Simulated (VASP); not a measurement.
# Si (a cell with a defect) in VASP: single point with PBE

Aim: the single point of Si (a cell with a defect) with PBE.

Everything below comes from runs of VASP 6.6.1. Logs are shortened: lines on timing, memory, paths and dates and some standing lists are left out, and cuts for length are marked.

### 1 The cell of the first run

The cell holds a defect, 63 atoms: a = 10.860 Å, b = 10.860 Å, c = 10.860 Å, α = 90.00°, β = 90.00°, γ = 90.00°.

### 2 Single point, PBE

Input file INCAR:

```
SYSTEM = Si
ALGO = Normal
EDIFF = 1E-6
ENCUT = 520
GGA = PE
ISIF = 2
ISMEAR = -1
LASPH = .True.
LCHARG = .False.
LREAL = Auto
LWAVE = .False.
NBANDS = 163
NELECT = 250.0
NELM = 80
PREC = Accurate
SIGMA = 0.02
```

Input file KPOINTS:

```
k-points
0
Gamma
  1 1 1
  0 0 0
```

Input file POSCAR:

```
Si
1.0
   10.8600000000      0.0000000000      0.0000000000
    0.0000000000     10.8600000000      0.0000000000
    0.0000000000      0.0000000000     10.8600000000
Si
63
Direct
    0.4979267035     -0.0001697974      0.0020838858
    0.6255515654      0.1267472376      0.1242918048
    0.7515626151      0.2485982505     -0.0031182320
    0.8729713628      0.3747718232      0.1244083794
    0.7507526703     -0.0007657459      0.2496698895
    0.8887907919      0.1110634438      0.3737239411
    0.0003003683     -0.0000374770     -0.0003762431
    0.1244549724      0.1255227440      0.1254473297
    0.2519740331      0.2505953039      0.0001525783
    0.3738504604      0.3779288214      0.1261918048
    0.5001760589      0.5000841621     -0.0000786372
    0.6220155617      0.6265261510      0.1264064457
    0.7495492634      0.7480547882      0.0002890424
    0.8750712707      0.8756105893      0.1254788214
    0.2354132597      0.0013945672      0.2644032228
    0.3746579190      0.1255063536      0.3752780847
    0.5000211786      0.2505110497      0.2477327808
    0.6267119705      0.3733758748      0.3749232044
    0.7495199816      0.5004517495      0.2480509208
    0.8750582873      0.6256275322      0.3755912523
    0.5001583794     -0.0001496317      0.4996900552
    0.6279242173      0.1233639042      0.6232567219
    0.7582081952      0.2416029466      0.4974938306
    0.8768098527      0.3716324125      0.6231720074
    0.7578951197     -0.0023782689      0.7418790055
    0.8767921731      0.1232980663      0.8716580110
    0.0000309392      0.5011700737      0.0010764273
    0.1227341621      0.6326506446      0.1326290055
    0.2484271639      0.7516718232      0.0029681400
    0.3660466851      0.8774620626      0.1337600368
    0.0005345304      0.2494966851      0.2497080110
    0.1250072744      0.3751062615      0.3751220074
    0.2484559853      0.5029192449      0.2515449355
    0.3663306630      0.6334984346      0.3773270718
    0.4966626151      0.7517180479      0.2516191529
    0.6247116022      0.8751034991      0.3749556169
    0.0639959484     -0.0616245856      0.4376624309
    0.1265698895      0.1101698895      0.6101314917
    0.2507025783      0.2495479742      0.4994493554
    0.3756471455      0.3749178637      0.6269935543
    0.4981837937      0.5019216390      0.4997868324
    0.6255765193      0.6244017495      0.6266672192
    0.7507517495      0.7498975138      0.4991430018
    0.8883983425      0.8738871087      0.6114209024
    0.2507134438     -0.0005444751      0.7493992634
    0.3756780847      0.1269911602      0.8747467772
    0.5030092081      0.2487800184      0.7486583794
    0.6252223757      0.3750569982      0.8749149171
    0.7516145488      0.4969417127      0.7484242173
    0.8730529466      0.6244848987      0.8745769797
   -0.0009945672      0.7630793738      0.2630386740
    0.0002539595      0.4996572744      0.4998520258
    0.1243753223      0.6256113260      0.6252738490
    0.2357255064      0.7641280847      0.5011731123
    0.3746408840      0.8753800184      0.6252390424
    0.0025823204      0.2408135359      0.7407754144
    0.1249050645      0.3726631676      0.8725506446
    0.2518848066      0.5003713628      0.7504988029
    0.3737790976      0.6263854512      0.8778611418
    0.4999628913      0.7478289134      0.7503802947
    0.6264345304      0.8749617864      0.8735389503
    0.0006195212      0.7499216390      0.7493504604
    0.1250491713      0.8752269797      0.8750753223
```

Potentials or basis: VASP PAW PBE potentials, release 64 (Si).

The run is started by

```sh
$ cat potpaw_PBE.64/Si/POTCAR > POTCAR
$ mpirun -np 1 vasp_gam > vasp.out
```

OUTCAR:

```text
SYSTEM = Si
   EDIFF = 1E-6
   ENCUT = 520
   GGA = PE
   ISIF = 2
   ISMEAR = -1
   LASPH = .True.
   LREAL = Auto
   NELECT = 250.0
   NELM = 80
   PREC = Accurate

 ion  position               nearest neighbor table
   1  0.498  1.000  0.002-  46 2.36   2 2.36  61 2.39  30 2.42
   2  0.626  0.127  0.124-  17 2.34   3 2.35   1 2.36   5 2.37
   3  0.752  0.249  0.997-  48 2.35   4 2.35   2 2.35  26 2.36
   4  0.873  0.375  0.124-  19 2.34   3 2.35  27 2.36  31 2.37
   5  0.751  0.999  0.250-  14 2.33   6 2.35  36 2.35   2 2.37
   6  0.889  0.111  0.374-   5 2.35  31 2.36  23 2.41  37 2.76
[... 28 lines left out ...]
  35  0.497  0.752  0.252-  30 2.35  34 2.35  36 2.35  12 2.36
  36  0.625  0.875  0.375-  21 2.35  35 2.35  43 2.35   5 2.35
  37  0.064  0.938  0.438-  38 2.73  15 2.73  54 2.74   6 2.76  44 2.77  51 2.78
  38  0.127  0.110  0.610-  45 2.36  39 2.36  56 2.42  37 2.73
  39  0.251  0.250  0.499-  16 2.33  32 2.35  38 2.36  40 2.37
  40  0.376  0.375  0.627-  58 2.34  47 2.35  41 2.36  39 2.37
  41  0.498  0.502  0.500-  40 2.36  42 2.36  18 2.39  34 2.42
  42  0.626  0.624  0.627-  60 2.34  49 2.35  41 2.36  43 2.37
  43  0.751  0.750  0.499-  20 2.33  44 2.35  36 2.35  42 2.37
[... 18 lines left out ...]
  62  0.001  0.750  0.749-  53 2.33  44 2.35  63 2.35  50 2.37
  63  0.125  0.875  0.875-   7 2.35  29 2.35  62 2.35  45 2.35

  LATTYP: Found a simple cubic cell.
 ALAT       =    10.8600000000

  Lattice vectors:

 A1 = (  10.8600000000,   0.0000000000,   0.0000000000)
 A2 = (   0.0000000000,  10.8600000000,   0.0000000000)
 A3 = (   0.0000000000,   0.0000000000,  10.8600000000)

Analysis of symmetry for initial positions (statically):
=====================================================================
 Subroutine PRICEL returns:
 Original cell was already a primitive cell.

 Routine SETGRP: Setting up the symmetry group for a
 simple cubic supercell.

 Subroutine GETGRP returns: Found  1 space group operations
 (whereof  1 operations were pure point group operations)
 out of a pool of 48 trial point group operations.

The static configuration has the point symmetry C_1 .

Analysis of symmetry for dynamics (positions and initial velocities):
=====================================================================
 Subroutine PRICEL returns:
 Original cell was already a primitive cell.

 Routine SETGRP: Setting up the symmetry group for a
 simple cubic supercell.

 Subroutine GETGRP returns: Found  1 space group operations
 (whereof  1 operations were pure point group operations)
 out of a pool of 48 trial point group operations.

The dynamic configuration has the point symmetry C_1 .

 Subroutine INISYM returns: Found  1 space group operations
 (whereof  1 operations are pure point group operations),
 and found     1 'primitive' translations

----------------------------------------------------------------------------------------

                                     Primitive cell

  volume of cell :    1280.8241

  direct lattice vectors                    reciprocal lattice vectors
    10.860000000  0.000000000  0.000000000     0.092081031  0.000000000  0.000000000
     0.000000000 10.860000000  0.000000000     0.000000000  0.092081031  0.000000000
     0.000000000  0.000000000 10.860000000     0.000000000  0.000000000  0.092081031

  length of vectors
    10.860000000 10.860000000 10.860000000     0.092081031  0.092081031  0.092081031

  position of ions in fractional coordinates (direct lattice)
     0.497926703  0.999830203  0.002083886
     0.625551565  0.126747238  0.124291805
     0.751562615  0.248598251  0.996881768
     0.872971363  0.374771823  0.124408379
     0.750752670  0.999234254  0.249669889
     0.888790792  0.111063444  0.373723941
[... 55 lines left out ...]
     0.000619521  0.749921639  0.749350460
     0.125049171  0.875226980  0.875075322

  ion indices of the primitive-cell ions
   primitive index   ion index
                 1           1
                 2           2
                 3           3
                 4           4
                 5           5
                 6           6
[... 55 lines left out ...]
                62          62
                63          63

----------------------------------------------------------------------------------------

 KPOINTS: k-points

Automatic generation of k-mesh.
 Grid dimensions read from file:
 generate k-points for:    1    1    1

 Generating k-lattice:

  Cartesian coordinates                     Fractional coordinates (reciprocal lattice)
     0.092081031  0.000000000  0.000000000     1.000000000  0.000000000  0.000000000
     0.000000000  0.092081031  0.000000000     0.000000000  1.000000000  0.000000000
     0.000000000  0.000000000  0.092081031     0.000000000  0.000000000  1.000000000

  Length of vectors
     0.092081031  0.092081031  0.092081031

  Shift w.r.t. Gamma in fractional coordinates (k-lattice)
     0.000000000  0.000000000  0.000000000

 Subroutine IBZKPT returns following result:
 ===========================================

 Found      1 irreducible k-points:

 Following reciprocal coordinates:
            Coordinates               Weight
  0.000000  0.000000  0.000000      1.000000
   k-points           NKPTS =      1   k-points in BZ     NKDIM =      1   number of bands    NBANDS=    163
   number of dos      NEDOS =    301   number of ions     NIONS =     63
   total plane-waves  NPLWV = 592704
   dimension x,y,z NGX =    84 NGY =   84 NGZ =   84
   dimension x,y,z NGXF=   168 NGYF=  168 NGZF=  168
   ions per type =              63
   NGX,Y,Z   is equivalent  to a cutoff of  12.86, 12.86, 12.86 a.u.
   NGXF,Y,Z  is equivalent  to a cutoff of  25.72, 25.72, 25.72 a.u.
 SYSTEM =  Si
   PREC   = accura    normal or accurate (medium, high low for compatibility)
   ISTART =      0    job   : 0-new  1-cont  2-samecut
   ICHARG =      2    charge: 1-file 2-atom 10-const
   ISPIN  =      1    spin polarized calculation?
   LNONCOLLINEAR =      F non collinear calculations
   LSORBIT =      F    spin-orbit coupling
   LASPH  =      T    aspherical Exc in radial PAW
   ENCUT  =  520.0 eV  38.22 Ry    6.18 a.u.  20.19 20.19 20.19*2*pi/ulx,y,z
   NELM   =     80;   NELMIN=  2; NELMDL= -5     # of ELM steps
   EDIFF  = 0.1E-05   stopping-criterion for ELM
   LREAL  =      T    real-space projection
   EDIFFG = 0.1E-04   stopping-criterion for IOM
   NSW    =      0    number of steps for IOM
   IBRION =     -1    ionic relax: 0-MD 1-quasi-New 2-CG
   NFREE  =      0    steps in history (QN), initial steepest desc. (CG)
   ISIF   =      2    stress and relaxation
   ISYM   =      2    0-nonsym 1-usesym 2-fastsym
   POTIM  = 0.5000    time-step for ionic-motion
   TEBEG  =    0.0;   TEEND  =   0.0 temperature during run
   PSTRESS=    0.0 pullay stress
   NELECT =     250.0000    total number of electrons
   NUPDOWN=      -1.0000    fix difference up-down
   EMIN   =  10.00;   EMAX   =-10.00  energy-range for DOS
   EFERMI =   0.00;   METHOD = LEGACY
   ISMEAR =    -1;   SIGMA  =   0.02  broadening in eV -4-tet -1-fermi 0-gaus
   EFERMI_NEDOS =   21; number of points for ismear=-14 and -15
   IALGO  =     38    algorithm
   IMIX   =      4    mixing-type and parameters
     AMIX     =   0.40;   BMIX     =  1.00
     AMIX_MAG =   1.60;   BMIX_MAG =  1.00
  volume/ion in A,a.u.               =      20.33       137.20
  Fermi-wavevector in a.u.,A,eV,Ry     =   0.949639  1.794557 12.269916  0.901813
  Thomas-Fermi vector in A             =   2.077940
   LORBIT       =      0    0 simple, 1 ext, 2 COOP (PROOUT), +10 PAW based schemes
   GGA     = PE    functional components
[... 5 lines left out ...]
 non-spin polarized calculation
  energy-cutoff  :      520.00
  volume of cell :     1280.82
 maximum number of plane-waves:     17229
 NGX is ok and might be reduce to    84
   NGX = 41   NGY = 41   NGZ = 41

 number of electron     249.9999994 magnetization

 Free energy of the ion-electron system (eV)
  ---------------------------------------------------
  ext. energy  EPLUGINS =         0.00000000
  ---------------------------------------------------
  free energy    TOTEN  =      -344.00319070 eV

  energy without entropy =     -344.00319061  energy(sigma->0) =     -344.00319066

 E-fermi :   5.7962     XC(G=0):  -9.3183

 val. band max:        5.4627849907   @ k =   0.0000   0.0000   0.0000
 cond. band min:       6.1433379982   @ k =   0.0000   0.0000   0.0000
 fundamental gap:      0.6805530075
 Fermi energy:         5.7961871606

 k-point     1 :       0.0000    0.0000    0.0000
  band No.  band energies     occupation
      1      -6.1480      2.00000
      2      -5.1106      2.00000
      3      -5.1106      2.00000
      4      -5.0696      2.00000
      5      -5.0695      2.00000
      6      -5.0419      2.00000
[... 129 lines left out ...]
    136       6.8901      0.00000
    137       6.9190      0.00000
 [bands above 137 left out]

------------------------ aborting loop because EDIFF is reached ----------------------------------------

  FORCE on cell =-STRESS in cart. coord.  units (eV):
  Direction    XX          YY          ZZ          XY          YZ          ZX
  --------------------------------------------------------------------------------------
  -------------------------------------------------------------------------------------
  Total      -12.1108034    -12.1176759    -12.1120090      2.5637452     -2.5388999      2.5524364
  in kB      -15.1493522    -15.1579489    -15.1508602      3.2069779     -3.1758991      3.1928318
  external PRESSURE =     -15.1527204 kB  Pullay stress =       0.0000000 kB

 VOLUME and BASIS-vectors are now :
 -----------------------------------------------------------------------------
  energy-cutoff  :      520.00
  volume of cell :     1280.82
      direct lattice vectors                 reciprocal lattice vectors
    10.860000000  0.000000000  0.000000000     0.092081031  0.000000000  0.000000000
     0.000000000 10.860000000  0.000000000     0.000000000  0.092081031  0.000000000
     0.000000000  0.000000000 10.860000000     0.000000000  0.000000000  0.092081031

 POSITION                                       TOTAL-FORCE (eV/Angst)
 -----------------------------------------------------------------------------------
      5.40748     10.85816      0.02263         0.004965     -0.002204     -0.005375
      6.79349      1.37648      1.34981        -0.002479      0.004210      0.000324
      8.16197      2.69978     10.82614        -0.004026     -0.000434     -0.000828
      9.48047      4.07002      1.35108        -0.000055     -0.002144     -0.000427
      8.15317     10.85168      2.71141        -0.008106     -0.000020     -0.009318
      9.65227      1.20615      4.05864        -0.001049      0.008796      0.000524
[... 55 lines left out ...]
      0.00673      8.14415      8.13795        -0.000114     -0.009047      0.006200
      1.35803      9.50496      9.50332         0.004423     -0.003243      0.003475
 -----------------------------------------------------------------------------------
    total drift:                                0.011621     -0.012324     -0.015768

  FREE ENERGIE OF THE ION-ELECTRON SYSTEM (eV)
  ---------------------------------------------------
  free  energy   TOTEN  =      -344.0031906977 eV

  energy  without entropy=     -344.0031906147  energy(sigma->0) =     -344.00319066
```

Wall time 3.1 min (1 thread of Intel Xeon 6975P-C (Granite Rapids), shared host); peak memory 0.98 GiB.

Results:

* Free energy: -344.0032 eV
* Largest force: 0.034 eV/Å

Forces in eV/Å, atoms in the order of the input:
```
Si   0.005 -0.002 -0.005
Si  -0.002  0.004  0.000
Si  -0.004  0.000 -0.001
Si   0.000 -0.002  0.000
Si  -0.008  0.000 -0.009
Si  -0.001  0.009  0.001
Si   0.000  0.005 -0.007
Si  -0.006  0.002  0.000
Si  -0.001  0.000 -0.004
Si   0.000  0.000 -0.004
Si   0.005  0.002 -0.003
Si   0.004 -0.005 -0.004
Si   0.001  0.003  0.002
Si  -0.011 -0.006 -0.012
Si   0.017  0.011 -0.012
Si  -0.002 -0.002  0.007
Si  -0.001  0.002  0.003
Si   0.001 -0.001  0.002
Si   0.001  0.001  0.001
Si  -0.011 -0.013 -0.005
Si   0.005  0.002 -0.002
Si  -0.002  0.006  0.008
Si  -0.002  0.002  0.001
Si  -0.006  0.001  0.001
Si   0.001  0.001  0.000
Si  -0.007  0.002  0.002
Si   0.002  0.003  0.004
Si   0.005  0.005  0.005
Si   0.001 -0.008  0.002
Si   0.006 -0.005 -0.006
Si   0.004  0.002 -0.006
Si   0.004  0.003 -0.002
Si   0.002  0.003 -0.008
Si   0.003 -0.003 -0.003
Si  -0.003 -0.001 -0.001
Si  -0.001 -0.003 -0.002
Si  -0.019 -0.018 -0.007
Si   0.009  0.024  0.022
Si  -0.001 -0.003 -0.010
Si   0.000  0.000  0.002
Si   0.003 -0.003 -0.002
Si  -0.001  0.002  0.004
Si  -0.012 -0.012  0.002
Si   0.007  0.003 -0.001
Si  -0.001 -0.008 -0.002
Si   0.000  0.003  0.002
Si   0.002  0.001  0.001
Si  -0.004 -0.001  0.001
Si  -0.005  0.000  0.001
Si  -0.001  0.000 -0.002
Si   0.006  0.008  0.006
Si   0.000 -0.007  0.002
Si  -0.004 -0.003  0.007
Si   0.013 -0.007  0.006
Si   0.002  0.004  0.000
Si  -0.002  0.010  0.010
Si  -0.001  0.008  0.008
Si   0.000 -0.003 -0.001
Si   0.002 -0.005 -0.001
Si  -0.002  0.004  0.002
Si   0.004  0.002 -0.003
Si   0.000 -0.009  0.006
Si   0.004 -0.003  0.003
```

Caveat: the k points lie up to 0.58 Å⁻¹ apart; the cell carries a net charge on a neutralising background, which shifts energy and pressure; the cell is charged against a uniform background, so pressure and absolute levels hang on convention.
